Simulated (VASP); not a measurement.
Here is the system:

```
Cr
1.0
    2.96890     0.00000     0.00000
    0.00000     2.96890     0.00000
    0.00000     0.00000     2.96890
Cr
2
Cartesian
  0.00000   0.00000   0.00000
  1.48445   1.48445   1.48445
```

All values below come from PBE GGA, VASP's PBE PAW potentials (set 64) (plane waves; VASP). Settings: 400 eV cut-off, 11×11×11 Γ-centred mesh, first-order Methfessel-Paxton smearing of 0.10 eV, potentials Cr_pv.

Energy and stress use the plane-wave basis of the starting cell. The run has a spin-polarised start. Other spin orders were not tried in this run.

### Question
The ions, cell shape and volume are relaxed. Give the cell that the relaxation ends in.

### Answer

```
Cr
1.0
    2.84187     0.00000     0.00000
    0.00000     2.84187     0.00000
    0.00000     0.00000     2.84187
Cr
2
Direct
  0.00000   0.00000   0.00000
  0.50000   0.50000   0.50000
```
Space group Im-3m (229), at a tolerance of 0.03 Å. The cell ends with 0.00 μB, on the sites 0.00 0.00 μB. This is the cell of the non-magnetic state; real bcc Cr is antiferromagnetic (a spin-density wave), an order this run did not try.

### Question
How do energy and volume change from the first to the last step?

### Answer
The energy (σ→0) changes by -149.4 meV/atom and the volume by -12.3 %, in 7 ionic steps.

```json
[
 {"step": "1", "E(σ→0) (eV)": "-18.7581", "max force (eV/Å)": "0.000", "pressure (GPa)": "-26.35", "volume (Å³)": "26.17"},
 {"step": "2", "E(σ→0) (eV)": "-18.1850", "max force (eV/Å)": "0.000", "pressure (GPa)": "80.38", "volume (Å³)": "18.83"},
 {"step": "3", "E(σ→0) (eV)": "-19.0558", "max force (eV/Å)": "0.000", "pressure (GPa)": "-2.01", "volume (Å³)": "23.13"},
 {"step": "4", "E(σ→0) (eV)": "-19.0568", "max force (eV/Å)": "0.000", "pressure (GPa)": "-0.40", "volume (Å³)": "22.99"},
 {"step": "5", "E(σ→0) (eV)": "-19.0569", "max force (eV/Å)": "0.000", "pressure (GPa)": "0.33", "volume (Å³)": "22.93"},
 {"step": "6", "E(σ→0) (eV)": "-19.0568", "max force (eV/Å)": "0.000", "pressure (GPa)": "-0.54", "volume (Å³)": "23.00"},
 {"step": "7", "E(σ→0) (eV)": "-19.0569", "max force (eV/Å)": "0.000", "pressure (GPa)": "-0.01", "volume (Å³)": "22.95"}
]
```

The structure comes from a computed database's Cr entry (Im-3m); how it stands against other phases isn't given here. This run relaxes it. Symmetry was kept, so distortions that lower it aren't found.
